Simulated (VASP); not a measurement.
# A VASP 6.6.1 single-point calculation on InP

INCAR

```
IBRION = -1
SIGMA = 0.02
EDIFF = 1E-7
NSW = 0
PREC = Accurate
NBANDS = 16
ENCUT = 520
LWAVE = .FALSE.
GGA = PE
LASPH = .TRUE.
NELM = 88
ISIF = 2
ISMEAR = -1
LCHARG = .FALSE.
LREAL = .FALSE.
ICHARG = 11
```

KPOINTS

```
KPOINTS created by Atomic Simulation Environment
0
Gamma
8 8 8
0 0 0
```

POSCAR

```
In P
 1.0000000000000000
     0.0000000000000000    3.0719391402000000    3.0719391402000000
     3.0719391402000000    0.0000000000000000    3.0719391402000000
     3.0719391402000000    3.0719391402000000    0.0000000000000000
 In  P
   1   1
Cartesian
  0.0000000000000000  0.0000000000000000  0.0000000000000000
  1.5359695701000000  1.5359695701000000  1.5359695701000000
```

The recommended PBE PAW datasets give the neutral cell 18 valence electrons.

Command

```
mpirun -np 1 vasp_std
```

Problem. How does this run end, and what does it give?

Solution. VASP stopped before the first electronic step.

Standard output (part)

```
POSCAR found type information on POSCAR InP
 POSCAR found :  2 types and       2 ions
 LDA part: xc-table for (Slater+PW92), standard interpolation
 WARNING: stress and forces are not correct
 POSCAR, INCAR and KPOINTS ok, starting setup
 WAVECAR not read
 WARNING: CHGCAR is incomplete
|     EEEEEEE  RRRRRR   RRRRRR   OOOOOOO  RRRRRR      ###     ###     ###     |
|     E        R     R  R     R  O     O  R     R     ###     ###     ###     |
|     E        R     R  R     R  O     O  R     R     ###     ###     ###     |
|     EEEEE    RRRRRR   RRRRRR   O     O  RRRRRR       #       #       #      |
|     E        R    R   R    R   O     O  R    R      ###     ###     ###     |
|     EEEEEEE  R     R  R     R  OOOOOOO  R     R     ###     ###     ###     |
|     ERROR: charge density could not be read from file CHGCAR for            |
|     ICHARG>10                                                               |
|       ---->  I REFUSE TO CONTINUE WITH THIS SICK JOB ... BYE!!! <----       |
```

The fault: density file missing or never updated.

The VASP run behind this (2 atoms in its input) lasted 1.2 s of wall time on one MPI rank of Intel Xeon Platinum 8488C. The host was shared, so the time is rough.
